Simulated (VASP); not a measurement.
VASP runs on MoS₂ (space group P6_3/mmc) share one base input (PBE GGA, plane waves, VASP's PBE PAW potentials (set 64)) and change the settings named in each case.

**POSCAR**
```
MoS2
3.1940310
  1.0000000000   0.0000000000   0.0000000000
 -0.4999998435   0.8660250949   0.0000000000
  0.0000000000   0.0000000000   4.1370832030
Mo S
2 4
Direct
  0.0000000000   0.0000000000   0.2500000000
  0.0000000000   0.0000000000   0.7500000000
  0.3333330000   0.6666670000   0.3677400000
  0.6666670000   0.3333330000   0.6322600000
  0.6666670000   0.3333330000   0.8677400000
  0.3333330000   0.6666670000   0.1322600000
```

File KPOINTS:
```
K-points
0
Gamma
 10 10 2
0 0 0
```

INCAR:
```
SYSTEM  =  MoS2
PREC  =  Accurate; ENCUT  =  300; LREAL  =  .FALSE.
LASPH  =  .TRUE.
EDIFF  =  1E-6; NELM  =  100; ALGO  =  Normal
LMAXMIX  =  4
ISMEAR  =  0; SIGMA  =  0.01
GGA  =  PE
ISIF  =  2
LWAVE  =  .FALSE.; LCHARG  =  .FALSE.
```

POTCAR, in this order: Mo_sv S (PBE.64 set). Program: vasp_std.

```
change                                                                                                                                                              E(σ→0) (eV/atom)  pressure (GPa)  largest force (eV/Å)
------------------------------------------------------------------------------------------------------------------------------------------------------------------  ----------------  --------------  --------------------
base run                                                                                                                                                                     -7.2772           -0.27                 0.030
GGA = PS                                                                                                                                                                     -7.8024           -4.48                 0.265
GGA_COMPAT = .FALSE., LNONCOLLINEAR = .TRUE., LSORBIT = .TRUE., MAGMOM = 0.0 0.0 0.0 0.0 0.0 0.0 0.0 0.0 0.0 0.0 0.0 0.0 0.0 0.0 0.0 0.0 0.0 0.0, program vasp_ncl           -7.3099               …                     …
KPOINTS 3×3×1 Γ-centred mesh                                                                                                                                                 -7.2827           -0.44                 0.142
LDAU = .TRUE., LDAUJ = 0 0, LDAUL = 2 -1, LDAUTYPE = 2, LDAUU = 7.0 0                                                                                                        -4.5100            4.12                 0.549
```

Question: Complete the blanks.

Answer: 
- GGA_COMPAT = .FALSE., LNONCOLLINEAR = .TRUE., LSORBIT = .TRUE., MAGMOM = 0.0 0.0 0.0 0.0 0.0 0.0 0.0 0.0 0.0 0.0 0.0 0.0 0.0 0.0 0.0 0.0 0.0 0.0, program vasp_ncl, pressure (GPa): -0.25
- GGA_COMPAT = .FALSE., LNONCOLLINEAR = .TRUE., LSORBIT = .TRUE., MAGMOM = 0.0 0.0 0.0 0.0 0.0 0.0 0.0 0.0 0.0 0.0 0.0 0.0 0.0 0.0 0.0 0.0 0.0 0.0, program vasp_ncl, largest force (eV/Å): 0.032

Energies of different potentials or functionals have different zeros.  At 300 eV the pressure can carry a Pulay error.

Left out are runs that ran out of time, are held back, or changed the cell or the kind of run, fixed moments of cells without a moment, rows past the twelfth, gaps on odd meshes, pressures of charged cells and columns that move by less than the noise.

The structure comes from a computed database's MoS2 entry. Its layers are stacked with Mo directly above Mo, unlike natural 2H molybdenite, which has the same space group but Mo above S; how it stands against other phases isn't given here. All runs but the spin–orbit one are without spin polarisation, also the one with U. The cell was not relaxed at this level, its lattice was scaled by up to 2.5 %.
